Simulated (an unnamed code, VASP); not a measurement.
# Cross-check of HfO2 between VASP and the unnamed code, part 2 of 2

Wanted: the spread between two codes on one cell, functional and k mesh. The cell is taken from a series of runs on this material, whose earlier steps may have relaxed, scaled, displaced or heated it; both programs get it as it stands.

VASP 6.6.1 and the unnamed code.

So far: Starting point; VASP: zone-centre phonons, PBE, pair 1.

**3. The unnamed code: zone-centre phonons, PBE, pair 1**

Level of this step: the unnamed code beside VASP: Kohn-Sham DFT, plane waves, PBE (unnamed code).

The unnamed code runs on its PAW soft_1 files.

The same cell, functional and mesh now go to the unnamed code, which takes its cutoff from its data sets.

Input file input.yaml:

```yaml
crystal:
  lattice:
    - [3.1181450886, 0.0, 0.0]
    - [-1.5590725443, 2.7814046452, 0.0]
    - [0.0, 0.0, 28.7]
  atoms:
    - { symbol: Hf, position: [0.3333307265, 0.666661453, 0.3484320557] }
    - { symbol: O, position: [0.6666679701, 0.3333359402, 0.3888127526] }
    - { symbol: O, position: [0.6666679701, 0.3333359402, 0.3080513588] }
  periodic: [true, true, false]
kpoints:
  mp_grid: { grid: [12, 12, 1] }
hamiltonian:
  xc: pbe
  pseudopotentials: { kind: paw, paw: { folder: soft_1 } }
scf:
  occupations: { method: fixed }
output:
  eigenvalues: true
phonons:
  method: dfpt
```

Run with:

```console
$ dft run input.yaml --threads 4 --pin off --max-ram 16384MiB --backend cpu --events-out ev --progress --plain --runs-dir out
```

Numbers of over 12 decimals in the logs are rounded to 6 here.

The program printed:

```text
Warning: crystal.symmetry: narrowed to the stabiliser of the run's FFT grids — unitary ops 4 → 2. A phonons.method: dfpt run fills in the rows of the dynamical matrix that it does not solve by its symmetry operations, which is exact only for operations that map its FFT grids onto themselves: filled in by any other, the frequencies could depend on the order in which like atoms are typed, or, by more than the grids' own error, on where the crystal sits among the grids' points. Excluded: 2 operations. The run can therefore solve more perturbations, solve them on more k-points, or both, and cost more. [rest of the remark cut]
Engine: dft, aarch64-unknown-linux-gnu
Pseudopotentials: kind: paw
Pseudopotential: Hf, paw, valence charge 26, recommended cutoff 420 eV (normal), soft_1/Hf.paw
Pseudopotential: O, paw, valence charge 6, recommended cutoff 420 eV (normal), soft_1/O.paw
Functional definition: PBE
  parameter kappa = 0.804
  parameter beta = 0.066725
  exchange = pbe_x(kappa = kappa, mu = beta*pi^2/3)
  correlation = pbe_c(beta = beta)
Crystal: 3 atoms, lattice volume = 248.910 Å³
Basis set: ecut = 420 eV, 4863 PW (Γ), exchange–correlation on 48×48×384 points (8 copies of the dense FFT grid, shifted against one another)
Bands: 23, of which v1, the nominal top of the filled ones, is band 19 counted from 1 (18 counted from 0)
Symmetry: 4 space group operations
k-points: 43 of 144 (irreducible under 2 space group operations, time reversal used)
Non-local potential: Hf, projectors of the file, l = 0: 3, l = 1: 2, l = 2: 2, l = 3: 3
Non-local potential: O, projectors of the file, l = 0: 2, l = 1: 2, l = 2: 1
PAW form: soft (Blöchl's): semilocal exchange-correlation on the pseudo side does not see the compensation charge
PAW one-centre angular grid: Hf, 590 points (default); XC on 64 Gauss nodes
PAW one-centre angular grid: O, 110 points (default); XC on 64 Gauss nodes
Initial density: superposition of atomic densities (neutral atoms: chi_scale 0, normalization atom)
Initial wavefunctions: pseudopotential atomic-orbital guess
Functional: x = pbe(κ = 0.804, μ = 0.219515), c = pbe(β = 0.066725)
SCF iter   1: F=—  HF=-16864.329241 eV  |F-HF|=—  |Δ(HF+E_count)|=         —  Δρ=7.48e-2  dr2=1.63e1  ethr=3.10e-3  ⟨swp⟩=6.9  Hψ=5187  notcnv=0  defer=75
preconditioner: auto → Resta (q_TF=auto, 1.995 Å⁻¹)  ε∞=1.6  [insulator: Δε(μ)=5.403 eV  Ē_g=17.606 eV  n_scr=18 (ndim 8)  ℏωp=14.1 eV  f_vac=0.806  ε∞_Penn≈1.6  vacuum switching on, ρ_ref=2.2e-2 e/Å³]
SCF iter   2: F=—  HF=-16861.584009 eV  |F-HF|=—  |Δ(HF+E_count)|=    2.75e0  Δρ=5.95e-2  dr2=6.78e0  ethr=3.10e-3  ⟨swp⟩=5.3  Hψ=3720  notcnv=0  defer=65
SCF iter   3: F=—  HF=-16860.232959 eV  |F-HF|=—  |Δ(HF+E_count)|=    1.35e0  Δρ=1.23e-2  dr2=3.45e-1  ethr=3.10e-3  ⟨swp⟩=4.2  Hψ=2889  notcnv=0  defer=76
SCF iter   4: F=—  HF=-16860.206557 eV  |F-HF|=—  |Δ(HF+E_count)|=   2.64e-2  Δρ=5.47e-3  dr2=1.08e-1  ethr=9.07e-4  ⟨swp⟩=4.0  Hψ=2726  notcnv=0  defer=85
SCF iter   5: F=—  HF=-16860.175284 eV  |F-HF|=—  |Δ(HF+E_count)|=   3.13e-2  Δρ=2.29e-3  dr2=2.28e-2  ethr=2.85e-4  ⟨swp⟩=3.2  Hψ=2228  notcnv=0  defer=86
SCF iter   6: F=—  HF=-16860.169968 eV  |F-HF|=—  |Δ(HF+E_count)|=   5.32e-3  Δρ=4.79e-4  dr2=8.13e-4  ethr=6.01e-5  ⟨swp⟩=3.3  Hψ=1973  notcnv=0  defer=86
SCF iter   7: F=—  HF=-16860.169859 eV  |F-HF|=—  |Δ(HF+E_count)|=   1.09e-4  Δρ=1.25e-4  dr2=2.28e-5  ethr=2.14e-6  ⟨swp⟩=3.3  Hψ=2387  notcnv=0  defer=86
SCF iter   8: F=—  HF=-16860.169872 eV  |F-HF|=—  |Δ(HF+E_count)|=   1.28e-5  Δρ=4.23e-5  dr2=8.35e-6  ethr=5.99e-8  ⟨swp⟩=3.5  Hψ=2368  notcnv=0  defer=86
SCF iter   9: F=—  HF=-16860.169870 eV  |F-HF|=—  |Δ(HF+E_count)|=   1.59e-6  Δρ=1.34e-5  dr2=7.68e-7  ethr=2.20e-8  ⟨swp⟩=3.3  Hψ=1869  notcnv=0  defer=85
SCF iter  10: F=—  HF=-16860.169867 eV  |F-HF|=—  |Δ(HF+E_count)|=   2.68e-6  Δρ=1.45e-6  dr2=2.29e-9  ethr=2.02e-9  ⟨swp⟩=3.3  Hψ=2129  notcnv=0  defer=83
SCF iter  11: F=—  HF=-16860.169867 eV  |F-HF|=—  |Δ(HF+E_count)|=   2.08e-9  Δρ=6.97e-7  dr2=6.01e-10  ethr=6.02e-12  ⟨swp⟩=4.2  Hψ=2937  notcnv=0  defer=82
SCF iter  12: F=-16860.169867 eV  HF=-16860.169867 eV  |F-HF|=7.28e-11  |Δ(HF+E_count)|=  6.18e-11  Δρ=1.55e-7  dr2=3.30e-11  ethr=1.00e-12  ⟨swp⟩=17.3  Hψ=11010  notcnv=0
SCF 1 converged in 12 iterations: F = -16860.169867 eV  dr2 = 3.30e-11
  greatest PAW one-centre occupation: 0.999 electrons in one spin orbital (limit 2), on the Hf atom at site 0 (counted from 0), in its partial waves of l = 0
DFPT response loops at Γ: preconditioner auto → none (the input reference at scf.mixing.eps_inf says where Resta's filter doesn't serve); β = 0.50; Broyden in place of MSR1
SCF converged after 12 iterations
Free energy (F): -16860.169867 eV
Harris-Foulkes:  -16860.169867 eV  (|F-HF|=7.28e-11)
Internal energy: -16860.169867 eV  (E = F + TS)
E sigma→0 (E₀):  -16860.169867 eV
Fermi energy:    -7.993010 eV
--- Per-component energies (eV) ---
  E_band       = -859.504922
  E_kinetic    = 739.202312
  E_local      = -101430.808593  (includes V_loc(G=0)·N_el)
  E_nonlocal   = 166.811937
  E_hartree    = 50123.913507
  E_xc         = -408.449901
  E_vxc        = -435.771793  (∫ρ·V_xc dr)
  E_paw        = -8023.246199  (= ΣΔE_a)
  E_vpaw       = -146.767885  (= ΣTr[D̂ρ^β])
  E_aug_tail   = 0.001625  (compensation charges beyond the density's cutoff)
  E_ewald      = 41972.405445
  E_smearing   = -0.000000  (= −TS)
  E_closure    = 0.000000  (closes the sum)
  Σ components = -16860.169867   (vs F -16860.169867, Δ=0.00e0)
--- Band table (eV; the first three rows and the last of 43) ---
  k-point 0: bands = [... 15 lower, -11.0658, -9.8299, -9.7866, -8.1863, -4.6161, -2.9913, -2.2526, -1.8952]
  k-point 1: bands = [... 15 lower, -10.9745, -9.9194, -9.8640, -8.1386, -4.4460, -3.2192, -1.9367, -1.9144]
  k-point 2: bands = [... 15 lower, -10.7241, -10.1349, -10.0649, -8.0622, -4.7190, -2.6669, -2.1792, -1.7802]
  k-point 42: bands = [... 15 lower, -11.0600, -10.1178, -9.8756, -8.0822, -6.0746, -2.5096, -1.4444, -0.3821]
--- Phonons (Γ-DFPT): 9 representative perturbations + reference, on 43 of 144 k-points (Σ response iterations 42) ---
  ASR residual: 1.498e-4 → 0.000e0 eV/Å²; symmetrization residual: 4.107e-6 eV/Å²
  The last average, over the group as it would stand without the narrowing to the FFT grids, took up to 2.314e-6 eV/Å² of the zone centre's force constants
  ASR residual per site (eV/Å²): 5.60e-5 1.22e-4 1.50e-4
  Γ frequencies (cm⁻¹): -227.57 -219.40 0.00 0.00 0.00 336.90 344.64 519.93 680.05
  non-analytic LO–TO correction: not included (Born effective charges unavailable; polar crystals: no LO–TO splitting at Γ)
```

Wall time 69 s (4 threads of Arm Neoverse V2, shared host); peak memory 1.1 GiB.

The column dr2 measures how far the density is from self-consistency, as an energy; F and HF (Harris–Foulkes) agree once it is small.

**4. Side by side**

Known differences besides the potentials themselves: fixed occupations in the unnamed code, narrow Gaussian smearing in VASP; the unnamed code cuts the interaction across the vacuum, VASP repeats the sheet without a dipole correction; the data sets hold 38 valence electrons in the unnamed code (on its PAW soft_1 files) and 22 in VASP; the cutoff is 420 eV in the unnamed code and 600 eV in VASP. Total energies have different zeros and are not compared.

Both answers:

```
                                              quantity  unnamed   VASP  difference
optical mode 1 (imaginary, printed as negative) (cm⁻¹)  -227.6  -234.0        +6.4
optical mode 2 (imaginary, printed as negative) (cm⁻¹)  -219.4  -225.1        +5.7
                                 optical mode 3 (cm⁻¹)   336.9   330.9     +1.81 %
                                 optical mode 4 (cm⁻¹)   344.6   339.1     +1.64 %
                                 optical mode 5 (cm⁻¹)   519.9   511.8     +1.59 %
                                 optical mode 6 (cm⁻¹)   680.0   678.2     +0.27 %
```

Modes are paired by rising frequency, not by their patterns, so a pair may set unlike modes beside each other; they are those without the splitting of longitudinal modes. Where the cell holds vacuum, a pressure given here is an average over it and none of the material.

**5. VASP: zone-centre phonons, PBE, pair 2**

Second derivatives magnify differences that forces hide, and they need a tight electronic threshold.

Input file INCAR:

```
SYSTEM = HfO2
PREC = Accurate
ENCUT = 600
EDIFF = 1E-08
NELM = 120
ISMEAR = 0
SIGMA = 0.01
LREAL = .FALSE.
ALGO = Normal
GGA = PE
NBANDS = 17
LASPH = .TRUE.
LORBIT = 11
LWAVE = .FALSE.
LCHARG = .FALSE.
ISIF = 2
IBRION = 8
GGA_COMPAT = .FALSE.
EFERMI = MIDGAP
NELMDL = -8
KPAR = 2
```

Input file POSCAR:

```
HfO2
1.0
    3.1805079903      0.0000000000      0.0000000000
   -1.5902539952      2.7544007166      0.0000000000
    0.0000000000      0.0000000000     28.7000000000
Hf O
1 2
Direct
    0.3333333333      0.6666666667      0.3484320557
    0.6666666666      0.3333333334      0.3887419177
    0.6666666666      0.3333333334      0.3081221937
```

Input file KPOINTS:

```
Automatic mesh
0
Gamma
12 12 1
0 0 0
```

PAW data sets: Hf_pv and O (PBE family, release 64).

Run with:

```console
$ mpirun -np 2 vasp_std
```

The program printed:

```text
[... set-up lines as in an earlier step ...]
 entering main loop
       N       E                     dE             d eps       ncg     rms          rms(c)
DAV:   1     0.152461717862E+03    0.15246E+03   -0.10733E+04   798   0.106E+03
DAV:   2    -0.104453978505E+02   -0.16291E+03   -0.15582E+03   913   0.221E+02
DAV:   3    -0.334603345359E+02   -0.23015E+02   -0.22954E+02   793   0.855E+01
DAV:   4    -0.338862484117E+02   -0.42591E+00   -0.42476E+00  1010   0.129E+01
[...]
DAV:  28    -0.280792514104E+02   -0.14405E-07    0.39346E-10   595   0.383E-05    0.226E-05
DAV:  29    -0.280792514262E+02   -0.15714E-07    0.38573E-10   510   0.419E-05    0.145E-05
DAV:  30    -0.280792514309E+02   -0.46930E-08    0.46955E-10   477   0.182E-05
   1 F= -.28079251E+02 E0= -.28079251E+02  d E =0.000000E+00
 Linear response reoptimize wavefunctions to high precision
DAV:   1    -0.280792514329E+02   -0.20791E-08    0.46973E-10   609   0.176E-05
DAV:   2    -0.280792514329E+02    0.36380E-11    0.47557E-10   418   0.230E-06
 Linear response DOF=           4
 Linear response progress:
[...]
RMM:  14    -0.360887667318E+00    0.13499E-07   -0.11564E-08  4673   0.112E-05    0.118E-05
RMM:  15    -0.360887680056E+00   -0.12738E-07    0.24281E-09  4377   0.880E-06    0.445E-06
RMM:  16    -0.360887677831E+00    0.22251E-08   -0.17005E-10  3914   0.756E-06    0.887E-07
 first order change of Fermi-energy  -0.73940E-04
 force on displaced ion       2 direction 1 :  -0.938   0.004   0.002
 Linear response progress:
  Degree of freedom:   4/  4
       N       E                     dE             d eps       ncg     rms          rms(c)
RMM:   1    -0.406077857869E+00   -0.40608E+00    0.26572E-01  1362   0.369E+00
RMM:   2    -0.398552571219E+00    0.75253E-02   -0.85297E-03   950   0.606E-01    0.557E-01
RMM:   3    -0.399088657656E+00   -0.53609E-03   -0.13965E-03  1013   0.217E-01    0.409E-01
RMM:   4    -0.400567987242E+00   -0.14793E-02   -0.18289E-03  1076   0.239E-01    0.979E-02
[...]
RMM:  18    -0.399924777873E+00    0.42712E-07    0.27932E-08  1187   0.770E-05    0.196E-05
RMM:  19    -0.399924741023E+00    0.36850E-07   -0.66591E-09  1138   0.630E-05    0.223E-06
RMM:  20    -0.399924731875E+00    0.91476E-08   -0.10456E-08  1078   0.220E-05    0.180E-06
 first order change of Fermi-energy  -0.24901E+01
 force on displaced ion       2 direction 3 :  -0.000   0.000 -19.838
 Linear response finished
```

Parts of OUTCAR (step 5):

```text
  Total       -3.0359963     -3.0359963     -0.4214988      0.0000000      0.0000000      0.0000000
  in kB      -19.3466740    -19.3466740     -2.6859716      0.0000000      0.0000000      0.0000000
  external PRESSURE =     -13.7931065 kB  Pullay stress =       0.0000000 kB

 POSITION                                       TOTAL-FORCE (eV/Angst)
 -----------------------------------------------------------------------------------
     -0.00000      1.83627     10.00000        -0.000000     -0.000000      0.000000
      1.59025      0.91813     11.15689        -0.000000     -0.000000     -0.146504
      1.59025      0.91813      8.84311         0.000000      0.000000      0.146504
 -----------------------------------------------------------------------------------
    total drift:                                0.000001     -0.000001     -0.000104

[... 2 further parts left out ...]
```

**6. The unnamed code: zone-centre phonons, PBE, pair 2**

The same cell, functional and mesh now go to the unnamed code, which takes its cutoff from its data sets.

The cell is taken from a series of runs on this material, whose earlier steps may have relaxed, scaled, displaced or heated it; both programs get it as it stands.

input.yaml, the sections that differ from step 3:

```yaml
crystal:
  lattice:
    - [3.1805079903, 0.0, 0.0]
    - [-1.5902539952, 2.7544007166, 0.0]
    - [0.0, 0.0, 28.7]
  atoms:
    - { symbol: Hf, position: [0.3333333333, 0.6666666667, 0.3484320557] }
    - { symbol: O, position: [0.6666666667, 0.3333333333, 0.3887419177] }
    - { symbol: O, position: [0.6666666667, 0.3333333333, 0.3081221937] }
  periodic: [true, true, false]
# kpoints, hamiltonian, scf, output, phonons: as in step 3
```

Run with:

```console
$ dft run input.yaml --threads 4 --pin off --max-ram 16384MiB --backend cpu --events-out ev --progress --plain --runs-dir out
```

The program printed:

```text
[...]
Crystal: 3 atoms, lattice volume = 251.423 Å³
Basis set: ecut = 420 eV, 4943 PW (Γ), exchange–correlation on 48×48×384 points (8 copies of the dense FFT grid, shifted against one another)
Bands: 23, of which v1, the nominal top of the filled ones, is band 19 counted from 1 (18 counted from 0)
Symmetry: 12 space group operations
[...]
k-point 2: bands = [... 15 lower, -10.8081, -10.0905, -10.0889, -8.0049, -4.6884, -2.6806, -2.2139, -1.9630]
  k-point 42: bands = [... 15 lower, -11.0204, -10.1367, -9.7787, -8.0476, -6.0515, -2.6658, -1.4587, -0.4882]
[...]
ASR residual: 1.093e-4 → 0.000e0 eV/Å²; symmetrization residual: 8.761e-6 eV/Å²
[...]
ASR residual per site (eV/Å²): 1.42e-5 5.42e-5 1.09e-4
  Γ frequencies (cm⁻¹): -235.68 -235.68 0.00 0.00 0.00 333.22 333.22 512.75 679.07
[...]
[key lines of the parts left out:]
SCF converged after 13 iterations
Free energy (F): -16860.158227 eV
Fermi energy:    -7.956250 eV
```

Wall time 49 s (4 threads of Arm Neoverse V2, shared host); peak memory 1.2 GiB.

**7. Differences**

What differs besides the data sets and the points named for the pairs above, as far as they apply: the data sets hold 38 valence electrons in the unnamed code (on its PAW soft_1 files) and 22 in VASP. Total energies have different zeros and are not compared.

Both answers:

```
                                                   quantity  unnamed   VASP  difference
optical mode 1 to 2 (imaginary, printed as negative) (cm⁻¹)  -235.7  -242.2        +6.6
                                 optical mode 3 to 4 (cm⁻¹)   333.2   326.8     +1.95 %
                                      optical mode 5 (cm⁻¹)   512.8   504.6     +1.62 %
                                      optical mode 6 (cm⁻¹)   679.1   677.1     +0.29 %
```

Modes are paired by rising frequency, not by their patterns, so a pair may set unlike modes beside each other; they are those without the splitting of longitudinal modes. Where the cell holds vacuum, a pressure given here is an average over it and none of the material.

**8. Summary of results**

| Property | Result |
| --- | --- |
| r.m.s. difference of the optical zone-centre modes, each program's sorted by frequency (zone-centre phonons, PBE, pair 1) | 5.9 cm⁻¹ |
| difference in optical mode 3 (zone-centre phonons, PBE, pair 1) | +1.8 % |
| r.m.s. difference of the optical zone-centre modes, each program's sorted by frequency (zone-centre phonons, PBE, pair 2) | 6.3 cm⁻¹ |
| difference in optical mode 3 to 4 (zone-centre phonons, PBE, pair 2) | +2.0 % |

What this shows: The r.m.s. difference of the optical zone-centre modes, each program's sorted by frequency is 5.9 cm⁻¹ (zone-centre phonons, PBE, pair 1). The data sets hold unlike numbers of valence electrons (38 in the unnamed code and 22 in VASP), so part of the differences may come from the potentials. Among the rows given in per cent, the largest difference of the zone-centre phonons, PBE, pair 1 pair is in optical mode 3, +1.8 %. Among the rows given in per cent, the largest difference of the zone-centre phonons, PBE, pair 2 pair is in optical mode 3 to 4, +2.0 %. How closely two codes agree says nothing of how well the functional describes the real material.

[Lines on the potential files, build, host, timing and source positions are cut from VASP's logs without a mark.]

[Logs are printed without paths, hosts, clocks, repeated set-up lines and the standing remarks that a program may print on its own settings, such as how far it seeks lower states.]

[Hosts, paths, dates, database ids (printed as entryN), source tags and the programs' standing remarks are cut or masked in the printed files.]

[VASP runs that did not converge can be left out without a line of their own.]
